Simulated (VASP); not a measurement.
# Li2Pd (P4_2/mnm) in VASP: a series of runs

Li2Pd is run at these levels: PBEsol; tasks: single point.

Program: VASP 6.6.1. These are calculated values, not measurements. Logs are shortened: lines on timing, memory, paths and dates and some standing lists are left out, and cuts for length are marked.

**1. The cell of the first run**

Symmetry: P4_2/mnm, No. 136, tetragonal system. Conventional cell: a = 6.443 Å, b = 6.443 Å, c = 2.726 Å, α = 90.00°, β = 90.00°, γ = 90.00°. Pd (site symmetry mmm) has 6 Li at 2.41 to 2.54 Å and 2 Pd at 2.73 Å within 3.2 Å. Within 3.2 Å of Li (site symmetry m2m) lie 3 Pd at 2.41 to 2.54 Å and 2 Li at 2.73 Å.

**2. Single point, PBEsol**

Contents of INCAR:

```
SYSTEM = Li2Pd
ALGO = Normal
EDIFF = 1E-6
ENCUT = 520
GGA = PS
ISIF = 2
ISMEAR = -1
LASPH = .TRUE.
LCHARG = .TRUE.
LELF = .TRUE.
LREAL = .FALSE.
LVHAR = .TRUE.
LWAVE = .FALSE.
NBANDS = 25
NELM = 60
PREC = Accurate
SIGMA = 0.1
```

Contents of KPOINTS:

```
k-points
0
G
  3 3 7
  0 0 0
```

Contents of POSCAR:

```
Li2Pd
1.0
    6.4426545870      0.0000000000      0.0000000000
    0.0000000000      6.4426545870      0.0000000000
    0.0000000000      0.0000000000      2.7262318682
Pd Li
2 4
Direct
    0.0000000000      0.0000000000      0.0000000000
    0.5000000000      0.5000000000      0.5000000000
    0.2645553186      0.2645553186      0.0000000000
    0.2354446814      0.7645553186      0.5000000000
    0.7354446814      0.7354446814      0.0000000000
    0.7645553186      0.2354446814      0.5000000000
```

Potentials or basis: VASP PAW PBE potentials, release 64 (Pd, Li_sv).

Run with:

```
cat potpaw_PBE.64/Pd/POTCAR potpaw_PBE.64/Li_sv/POTCAR > POTCAR
mpirun -np 1 vasp_std > vasp.out
```

OUTCAR:

```text
SYSTEM = Li2Pd
   EDIFF = 1E-6
   ENCUT = 520
   GGA = PS
   ISIF = 2
   ISMEAR = -1
   LASPH = .TRUE.
   LREAL = .FALSE.
   NELM = 60
   PREC = Accurate

 ion  position               nearest neighbor table
   1  0.000  0.000  0.000-   3 2.41   5 2.41   4 2.54   6 2.54   4 2.54   6 2.54
   2  0.500  0.500  0.500-   4 2.41   6 2.41   5 2.54   3 2.54   3 2.54   5 2.54
   3  0.265  0.265  0.000-   1 2.41   2 2.54   2 2.54
   4  0.235  0.765  0.500-   2 2.41   1 2.54   1 2.54
   5  0.735  0.735  0.000-   1 2.41   2 2.54   2 2.54
   6  0.765  0.235  0.500-   2 2.41   1 2.54   1 2.54

  LATTYP: Found a simple tetragonal cell.
 ALAT       =     6.4426545870
 C/A-ratio  =     0.4231535047

  Lattice vectors:

 A1 = (   6.4426545870,   0.0000000000,   0.0000000000)
 A2 = (   0.0000000000,   6.4426545870,   0.0000000000)
 A3 = (   0.0000000000,   0.0000000000,   2.7262318682)

Analysis of symmetry for initial positions (statically):
=====================================================================
 Subroutine PRICEL returns:
 Original cell was already a primitive cell.

 Routine SETGRP: Setting up the symmetry group for a
 simple tetragonal supercell.

 Subroutine GETGRP returns: Found 16 space group operations
 (whereof  8 operations were pure point group operations)
 out of a pool of 16 trial point group operations.

The static configuration has the point symmetry D_2h.
 The point group associated with its full space group is D_4h.

Analysis of symmetry for dynamics (positions and initial velocities):
=====================================================================
 Subroutine PRICEL returns:
 Original cell was already a primitive cell.

 Routine SETGRP: Setting up the symmetry group for a
 simple tetragonal supercell.

 Subroutine GETGRP returns: Found 16 space group operations
 (whereof  8 operations were pure point group operations)
 out of a pool of 16 trial point group operations.

The dynamic configuration has the point symmetry D_2h.
 The point group associated with its full space group is D_4h.

 Subroutine INISYM returns: Found 16 space group operations
 (whereof  8 operations are pure point group operations),
 and found     1 'primitive' translations

----------------------------------------------------------------------------------------

                                     Primitive cell

  volume of cell :     113.1599

  direct lattice vectors                    reciprocal lattice vectors
     6.442654587  0.000000000  0.000000000     0.155215523  0.000000000  0.000000000
     0.000000000  6.442654587  0.000000000     0.000000000  0.155215523  0.000000000
     0.000000000  0.000000000  2.726231868     0.000000000  0.000000000  0.366806658

  length of vectors
     6.442654587  6.442654587  2.726231868     0.155215523  0.155215523  0.366806658

  position of ions in fractional coordinates (direct lattice)
     0.000000000  0.000000000  0.000000000
     0.500000000  0.500000000  0.500000000
     0.264555319  0.264555319  0.000000000
     0.235444681  0.764555319  0.500000000
     0.735444681  0.735444681  0.000000000
     0.764555319  0.235444681  0.500000000

  ion indices of the primitive-cell ions
   primitive index   ion index
                 1           1
                 2           2
                 3           3
                 4           4
                 5           5
                 6           6

----------------------------------------------------------------------------------------

 KPOINTS: k-points

Automatic generation of k-mesh.
 Grid dimensions read from file:
 generate k-points for:    3    3    7

 Generating k-lattice:

  Cartesian coordinates                     Fractional coordinates (reciprocal lattice)
     0.051738508  0.000000000  0.000000000     0.333333333  0.000000000  0.000000000
     0.000000000  0.051738508  0.000000000     0.000000000  0.333333333  0.000000000
     0.000000000  0.000000000  0.052400951     0.000000000  0.000000000  0.142857143

  Length of vectors
     0.051738508  0.051738508  0.052400951

  Shift w.r.t. Gamma in fractional coordinates (k-lattice)
     0.000000000  0.000000000  0.000000000

 Subroutine IBZKPT returns following result:
 ===========================================

 Found     12 irreducible k-points:

 Following reciprocal coordinates:
            Coordinates               Weight
  0.000000  0.000000  0.000000      1.000000
  0.333333  0.000000  0.000000      4.000000
  0.333333  0.333333  0.000000      4.000000
  0.000000  0.000000  0.142857      2.000000
  0.333333  0.000000  0.142857      8.000000
  0.333333  0.333333  0.142857      8.000000
  0.000000  0.000000  0.285714      2.000000
  0.333333  0.000000  0.285714      8.000000
  0.333333  0.333333  0.285714      8.000000
  0.000000  0.000000  0.428571      2.000000
  0.333333  0.000000  0.428571      8.000000
  0.333333  0.333333  0.428571      8.000000
   k-points           NKPTS =     12   k-points in BZ     NKDIM =     12   number of bands    NBANDS=     25
   number of dos      NEDOS =    301   number of ions     NIONS =      6
   total plane-waves  NPLWV =  46080
   dimension x,y,z NGX =    48 NGY =   48 NGZ =   20
   dimension x,y,z NGXF=    96 NGYF=   96 NGZF=   40
   ions per type =               2   4
   NGX,Y,Z   is equivalent  to a cutoff of  12.39, 12.39, 12.20 a.u.
   NGXF,Y,Z  is equivalent  to a cutoff of  24.77, 24.77, 24.39 a.u.
 SYSTEM =  Li2Pd
   PREC   = accura    normal or accurate (medium, high low for compatibility)
   ISTART =      0    job   : 0-new  1-cont  2-samecut
   ICHARG =      2    charge: 1-file 2-atom 10-const
   ISPIN  =      1    spin polarized calculation?
   LNONCOLLINEAR =      F non collinear calculations
   LSORBIT =      F    spin-orbit coupling
   LASPH  =      T    aspherical Exc in radial PAW
   ENCUT  =  520.0 eV  38.22 Ry    6.18 a.u.  11.98 11.98  5.07*2*pi/ulx,y,z
   NELM   =     60;   NELMIN=  2; NELMDL= -5     # of ELM steps
   EDIFF  = 0.1E-05   stopping-criterion for ELM
   LREAL  =      F    real-space projection
   EDIFFG = 0.1E-04   stopping-criterion for IOM
   NSW    =      0    number of steps for IOM
   IBRION =     -1    ionic relax: 0-MD 1-quasi-New 2-CG
   NFREE  =      0    steps in history (QN), initial steepest desc. (CG)
   ISIF   =      2    stress and relaxation
   ISYM   =      2    0-nonsym 1-usesym 2-fastsym
   POTIM  = 0.5000    time-step for ionic-motion
   TEBEG  =    0.0;   TEEND  =   0.0 temperature during run
   PSTRESS=    0.0 pullay stress
   NELECT =      32.0000    total number of electrons
   NUPDOWN=      -1.0000    fix difference up-down
   EMIN   =  10.00;   EMAX   =-10.00  energy-range for DOS
   EFERMI =   0.00;   METHOD = LEGACY
   ISMEAR =    -1;   SIGMA  =   0.10  broadening in eV -4-tet -1-fermi 0-gaus
   EFERMI_NEDOS =   21; number of points for ismear=-14 and -15
   IALGO  =     38    algorithm
   IMIX   =      4    mixing-type and parameters
     AMIX     =   0.40;   BMIX     =  1.00
     AMIX_MAG =   1.60;   BMIX_MAG =  1.00
  volume/ion in A,a.u.               =      18.86       127.27
  Fermi-wavevector in a.u.,A,eV,Ry     =   1.074552  2.030608 15.710122  1.154661
  Thomas-Fermi vector in A             =   2.210383
   LORBIT       =      0    0 simple, 1 ext, 2 COOP (PROOUT), +10 PAW based schemes
   GGA     = PS    functional components
   LHFCALC =     F    Hartree Fock is set to
   AEXX    =    0.0000 exact exchange contribution
   IVDW    =     0    specifies the selected vdW correction
   LEPSILON=     F    determine dielectric tensor
   LRPA    =     F    only Hartree local field effects (RPA)
 non-spin polarized calculation
  energy-cutoff  :      520.00
  volume of cell :      113.16
 maximum number of plane-waves:      3066
 NGX is ok and might be reduce to    48
   NGX = 23   NGY = 23   NGZ = 11

 number of electron      32.0000032 magnetization

 Free energy of the ion-electron system (eV)
  ---------------------------------------------------
  ext. energy  EPLUGINS =         0.00000000
  ---------------------------------------------------
  free energy    TOTEN  =       -20.44749221 eV

  energy without entropy =      -20.38364082  energy(sigma->0) =      -20.41556652

 E-fermi :   2.6093     XC(G=0):  -8.4935

 val. band max:        2.5999793384   @ k =   0.3333   0.0000   0.4286
 cond. band min:       2.7515107300   @ k =   0.3333   0.0000   0.0000
 fundamental gap:      0.1515313917
 Fermi energy:         2.6093258617

 k-point     1 :       0.0000    0.0000    0.0000
  band No.  band energies     occupation
      1     -42.8892      2.00000
      2     -42.8854      2.00000
      3     -42.8854      2.00000
      4     -42.8840      2.00000
      5      -2.0354      2.00000
      6      -1.6538      2.00000
[... 17 lines left out ...]
     24      10.1749      0.00000
     25      10.1749      0.00000

 k-point     2 :       0.3333    0.0000    0.0000
  band No.  band energies     occupation
      1     -42.8883      2.00000
      2     -42.8864      2.00000
      3     -42.8851      2.00000
      4     -42.8843      2.00000
      5      -1.8923      2.00000
      6      -1.7020      2.00000
[... 17 lines left out ...]
     24       9.8646      0.00000
     25      10.7495      0.00000

 k-point     3 :       0.3333    0.3333    0.0000
  band No.  band energies     occupation
      1     -42.8876      2.00000
      2     -42.8863      2.00000
      3     -42.8855      2.00000
      4     -42.8848      2.00000
      5      -1.8070      2.00000
      6      -1.7148      2.00000
[... 17 lines left out ...]
     24       9.7214      0.00000
     25      10.0084      0.00000

 k-point     4 :       0.0000    0.0000    0.1429
  band No.  band energies     occupation
      1     -42.8847      2.00000
      2     -42.8813      2.00000
      3     -42.8813      2.00000
      4     -42.8799      2.00000
      5      -1.5004      2.00000
      6      -1.0158      2.00000
[... 17 lines left out ...]
     24      10.6304      0.00000
     25      10.6304      0.00000

 k-point     5 :       0.3333    0.0000    0.1429
  band No.  band energies     occupation
      1     -42.8839      2.00000
      2     -42.8822      2.00000
      3     -42.8810      2.00000
      4     -42.8803      2.00000
      5      -1.3079      2.00000
      6      -1.0622      2.00000
[... 17 lines left out ...]
     24       9.6121      0.00000
     25      11.1666      0.00000

 k-point     6 :       0.3333    0.3333    0.1429
  band No.  band energies     occupation
      1     -42.8832      2.00000
      2     -42.8821      2.00000
      3     -42.8814      2.00000
      4     -42.8808      2.00000
      5      -1.1923      2.00000
      6      -1.0773      2.00000
[... 17 lines left out ...]
     24       9.7787      0.00000
     25      10.2598      0.00000

 k-point     7 :       0.0000    0.0000    0.2857
  band No.  band energies     occupation
      1     -42.8743      2.00000
      2     -42.8721      2.00000
      3     -42.8721      2.00000
      4     -42.8711      2.00000
      5      -0.4446      2.00000
      6      -0.1937      2.00000
[... 17 lines left out ...]
     24      11.2333      0.00000
     25      11.2352      0.00000

 k-point     8 :       0.3333    0.0000    0.2857
  band No.  band energies     occupation
      1     -42.8738      2.00000
      2     -42.8727      2.00000
      3     -42.8719      2.00000
      4     -42.8713      2.00000
      5      -0.4000      2.00000
      6      -0.2773      2.00000
[... 17 lines left out ...]
     24      10.0496      0.00000
     25      10.6957      0.00000

 k-point     9 :       0.3333    0.3333    0.2857
  band No.  band energies     occupation
      1     -42.8734      2.00000
      2     -42.8726      2.00000
      3     -42.8722      2.00000
      4     -42.8716      2.00000
      5      -0.3437      2.00000
      6      -0.2648      2.00000
[... 17 lines left out ...]
     24       9.7811      0.00000
     25       9.8844      0.00000

 k-point    10 :       0.0000    0.0000    0.4286
  band No.  band energies     occupation
      1     -42.8656      2.00000
      2     -42.8647      2.00000
      3     -42.8647      2.00000
      4     -42.8644      2.00000
      5      -0.7428      2.00000
      6      -0.7428      2.00000
[... 17 lines left out ...]
     24       9.0024      0.00000
     25      10.1940      0.00000

 k-point    11 :       0.3333    0.0000    0.4286
  band No.  band energies     occupation
      1     -42.8655      2.00000
      2     -42.8651      2.00000
      3     -42.8645      2.00000
      4     -42.8643      2.00000
      5      -0.7505      2.00000
      6      -0.7500      2.00000
[... 17 lines left out ...]
     24       9.3068      0.00000
     25       9.9642      0.00000

 k-point    12 :       0.3333    0.3333    0.4286
  band No.  band energies     occupation
      1     -42.8653      2.00000
      2     -42.8649      2.00000
      3     -42.8648      2.00000
      4     -42.8644      2.00000
      5      -0.7563      2.00000
      6      -0.7529      2.00000
[... 17 lines left out ...]
     24       9.7731      0.00000
     25      10.0139      0.00000

------------------------ aborting loop because EDIFF is reached ----------------------------------------

  FORCE on cell =-STRESS in cart. coord.  units (eV):
  Direction    XX          YY          ZZ          XY          YZ          ZX
  --------------------------------------------------------------------------------------
  -------------------------------------------------------------------------------------
  Total        0.2044563      0.2044563     -1.4592572     -0.0000000      0.0000000      0.0000000
  in kB        2.8948009      2.8948009    -20.6609337     -0.0000000      0.0000000      0.0000000
  external PRESSURE =      -4.9571106 kB  Pullay stress =       0.0000000 kB

 VOLUME and BASIS-vectors are now :
 -----------------------------------------------------------------------------
  energy-cutoff  :      520.00
  volume of cell :      113.16
      direct lattice vectors                 reciprocal lattice vectors
     6.442654587  0.000000000  0.000000000     0.155215523  0.000000000  0.000000000
     0.000000000  6.442654587  0.000000000     0.000000000  0.155215523  0.000000000
     0.000000000  0.000000000  2.726231868     0.000000000  0.000000000  0.366806658

 POSITION                                       TOTAL-FORCE (eV/Angst)
 -----------------------------------------------------------------------------------
      0.00000      0.00000      0.00000         0.000000     -0.000000      0.000000
      3.22133      3.22133      1.36312         0.000000     -0.000000      0.000000
      1.70444      1.70444      0.00000         0.009017      0.009017      0.000000
      1.51689      4.92577      1.36312        -0.009017      0.009017      0.000000
      4.73822      4.73822      0.00000        -0.009017     -0.009017      0.000000
      4.92577      1.51689      1.36312         0.009017     -0.009017      0.000000
 -----------------------------------------------------------------------------------
    total drift:                                0.000000     -0.000000     -0.000000

  FREE ENERGIE OF THE ION-ELECTRON SYSTEM (eV)
  ---------------------------------------------------
  free  energy   TOTEN  =       -20.4474922098 eV

  energy  without entropy=      -20.3836408222  energy(sigma->0) =      -20.41556652
```

It took 46 s on 1 thread of Intel Xeon 8259CL, shared host; peak memory 0.21 GiB.

Results:

| Quantity | Value |
| --- | --- |
| Free energy | -20.4475 eV |
| Largest force | 0.013 eV/Å |
| Band gap on the k mesh | zero (bands 16 and 17 overlap by 2.25 eV) |

Forces on the atoms (eV/Å):
```
Pd   0.000  0.000  0.000
Pd   0.000  0.000  0.000
Li   0.009  0.009  0.000
Li  -0.009  0.009  0.000
Li  -0.009 -0.009  0.000
Li   0.009 -0.009  0.000
```

Caveat: the cutoff is under 1.25 times the usual one of these potentials, so pressure, stress and relaxed cells hold a basis-set (Pulay) error; the PAW data sets were made with another functional, which shifts forces and pressure a little.

**3. Single point, PBEsol**

This run uses another cell than the first one, of 18.49 Å³/atom.

Contents of INCAR:

```
SYSTEM = Li2Pd
PREC = Accurate
ENCUT = 520
EDIFF = 1E-6
ISMEAR = -1
SIGMA = 0.1
LREAL = .False.
LASPH = .True.
NELM = 80
ALGO = Normal
ISIF = 2
LWAVE = .False.
LCHARG = .False.
GGA = PS
NBANDS = 25
```

Contents of KPOINTS:

```
Automatic mesh
0
Gamma
  3 3 8
  0 0 0
```

Changes to POSCAR since step 2:

```diff
@@ -2,5 +2,5 @@
 1.0
-    6.4426545870      0.0000000000      0.0000000000
-    0.0000000000      6.4426545870      0.0000000000
-    0.0000000000      0.0000000000      2.7262318682
+    6.3998449867      0.0000000000      0.0000000000
+    0.0000000000      6.3998449867      0.0000000000
+    0.0000000000      0.0000000000      2.7081168357
 Pd Li
```

Potentials or basis: VASP PAW PBE potentials, release 64 (Pd, Li_sv).

Run with:

```
cat potpaw_PBE.64/Pd/POTCAR potpaw_PBE.64/Li_sv/POTCAR > POTCAR
mpirun -np 1 vasp_std > vasp.out
```

OUTCAR:

```text
SYSTEM = Li2Pd
   PREC = Accurate
   ENCUT = 520
   EDIFF = 1E-6
   ISMEAR = -1
   LREAL = .False.
   LASPH = .True.
   NELM = 80
   ISIF = 2
   GGA = PS

 ion  position               nearest neighbor table
   1  0.000  0.000  0.000-   3 2.39   5 2.39   4 2.52   6 2.52   4 2.52   6 2.52
   2  0.500  0.500  0.500-   4 2.39   6 2.39   5 2.52   3 2.52   3 2.52   5 2.52
   3  0.265  0.265  0.000-   1 2.39   2 2.52   2 2.52
[... 620 lines left out ...]
  -------------------------------------------------------------------------------------
  Total        0.2266075      0.2266075      0.2655983      0.0000000      0.0000000      0.0000000
  in kB        3.2732447      3.2732447      3.8364509      0.0000000      0.0000000      0.0000000
  external PRESSURE =       3.4609801 kB  Pullay stress =       0.0000000 kB

 VOLUME and BASIS-vectors are now :
 -----------------------------------------------------------------------------
  energy-cutoff  :      520.00
  volume of cell :      110.92
      direct lattice vectors                 reciprocal lattice vectors
     6.399844987  0.000000000  0.000000000     0.156253785  0.000000000  0.000000000
     0.000000000  6.399844987  0.000000000     0.000000000  0.156253785  0.000000000
     0.000000000  0.000000000  2.708116836     0.000000000  0.000000000  0.369260287

 POSITION                                       TOTAL-FORCE (eV/Angst)
 -----------------------------------------------------------------------------------
      0.00000      0.00000      0.00000         0.000000     -0.000000      0.000000
      3.19992      3.19992      1.35406         0.000000     -0.000000      0.000000
      1.69311      1.69311      0.00000        -0.007214     -0.007214      0.000000
      1.50681      4.89304      1.35406         0.007214     -0.007214      0.000000
      4.70673      4.70673      0.00000         0.007214      0.007214      0.000000
      4.89304      1.50681      1.35406        -0.007214      0.007214      0.000000
 -----------------------------------------------------------------------------------
    total drift:                                0.000000     -0.000000     -0.000000

  FREE ENERGIE OF THE ION-ELECTRON SYSTEM (eV)
  ---------------------------------------------------
  free  energy   TOTEN  =       -20.4332353682 eV

  energy  without entropy=      -20.3737660882  energy(sigma->0) =      -20.40350073
```

Wall time 53 s (1 thread of Intel Xeon 8259CL, shared host); peak memory 0.21 GiB.

What came out:

```
Free energy            : -20.4332 eV
Largest force          : 0.010 eV/Å
Band gap on the k mesh : zero (bands 16 and 17 overlap by 2.32 eV)
```

Forces on the atoms (eV/Å):
```
Pd   0.000  0.000  0.000
Pd   0.000  0.000  0.000
Li  -0.007 -0.007  0.000
Li   0.007 -0.007  0.000
Li   0.007  0.007  0.000
Li  -0.007  0.007  0.000
```

Levels at points of the mesh, in eV from the Fermi level:
```csv
k point,band 13,band 14,band 15,band 16,band 17,band 18,band 19,band 20
"(0.00, 0.00, 0.00)",-1.02,-1.02,-0.90,-0.90,0.17,0.17,1.32,1.32
"(0.00, 0.00, 0.50)",-1.67,-1.67,1.24,1.24,2.83,2.83,3.81,3.81
```

Caveat: the cutoff is under 1.25 times the usual one of these potentials, so pressure, stress and relaxed cells hold a basis-set (Pulay) error; the PAW data sets were made with another functional, which shifts forces and pressure a little.
